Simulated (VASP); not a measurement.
```
Mo
1.0
   -1.55719     1.55719     1.55719
    1.55719    -1.55719     1.55719
    1.55719     1.55719    -1.55719
Mo
1
Cartesian
  0.00000   0.00000   0.00000
```

All values below come from LDA (Ceperley-Alder, Perdew-Zunger), VASP's LDA PAW potentials (set 64) (plane waves; VASP 6.6.1). Settings: 480 eV cut-off, 20×20×20 Γ-centred mesh, first-order Methfessel-Paxton smearing of 0.10 eV, potentials Mo_sv.

Each row applies one change to this cell, which was relaxed at other settings and keeps the small stress of the first row; at a fixed cut-off the stress holds a Pulay part, so it need not integrate to ΔE exactly. Stress is in GPa, positive when the cell is compressed.

```json
[
 {"change": "none", "ΔE (meV/atom)": "0.0", "σxx": "0.47", "σyy": "0.47", "σzz": "0.47", "largest shear component, with its sign (GPa)": "0.00", "largest force (eV/Å)": "0.000"},
 {"change": "isotropic strain of +0.5 %", "ΔE (meV/atom)": "2.3", "σxx": "-3.78", "σyy": "-3.78", "σzz": "-3.78", "largest shear component, with its sign (GPa)": "0.00", "largest force (eV/Å)": "0.000"},
 {"change": "isotropic strain of -0.5 %", "ΔE (meV/atom)": "4.0", "σxx": "5.02", "σyy": "5.02", "σzz": "5.02", "largest shear component, with its sign (GPa)": "0.00", "largest force (eV/Å)": "0.000"},
 {"change": "isotropic strain of +1.0 %", "ΔE (meV/atom)": "10.4", "σxx": "-7.75", "σyy": "-7.75", "σzz": "-7.75", "largest shear component, with its sign (GPa)": "0.00", "largest force (eV/Å)": "0.000"},
 {"change": "isotropic strain of -1.0 %", "ΔE (meV/atom)": "14.5", "σxx": "9.88", "σyy": "9.88", "σzz": "9.88", "largest shear component, with its sign (GPa)": "0.00", "largest force (eV/Å)": "0.000"},
 {"change": "isotropic strain of +1.5 %", "ΔE (meV/atom)": "24.2", "σxx": "-11.45", "σyy": "-11.45", "σzz": "-11.45", "largest shear component, with its sign (GPa)": "0.00", "largest force (eV/Å)": "0.000"},
 {"change": "isotropic strain of -1.5 %", "ΔE (meV/atom)": "31.8", "σxx": "15.04", "σyy": "15.04", "σzz": "15.04", "largest shear component, with its sign (GPa)": "0.00", "largest force (eV/Å)": "0.000"},
 {"change": "isotropic strain of +2.0 %", "ΔE (meV/atom)": "43.3", "σxx": "-14.91", "σyy": "-14.91", "σzz": "-14.91", "largest shear component, with its sign (GPa)": "0.00", "largest force (eV/Å)": "0.000"},
 {"change": "isotropic strain of -2.0 %", "ΔE (meV/atom)": "56.2", "σxx": "20.51", "σyy": "20.51", "σzz": "20.51", "largest shear component, with its sign (GPa)": "0.00", "largest force (eV/Å)": "0.000"},
 {"change": "isotropic strain of +2.5 %", "ΔE (meV/atom)": "67.6", "σxx": "-18.13", "σyy": "-18.13", "σzz": "-18.13", "largest shear component, with its sign (GPa)": "0.00", "largest force (eV/Å)": "0.000"},
 {"change": "isotropic strain of -2.5 %", "ΔE (meV/atom)": "88.0", "σxx": "26.32", "σyy": "26.32", "σzz": "26.32", "largest shear component, with its sign (GPa)": "0.00", "largest force (eV/Å)": "0.000"},
 {"change": "isotropic strain of +3.0 %", "ΔE (meV/atom)": "96.8", "σxx": "-21.13", "σyy": "-21.13", "σzz": "-21.13", "largest shear component, with its sign (GPa)": "0.00", "largest force (eV/Å)": "0.000"},
 {"change": "isotropic strain of -3.0 %", "ΔE (meV/atom)": "127.4", "σxx": "32.54", "σyy": "32.54", "σzz": "32.54", "largest shear component, with its sign (GPa)": "0.00", "largest force (eV/Å)": "0.000"}
]
```

Failed runs are left out, and for metals the shear rows, which the mesh's noise covers.

The compound is Mo in the bcc structure.
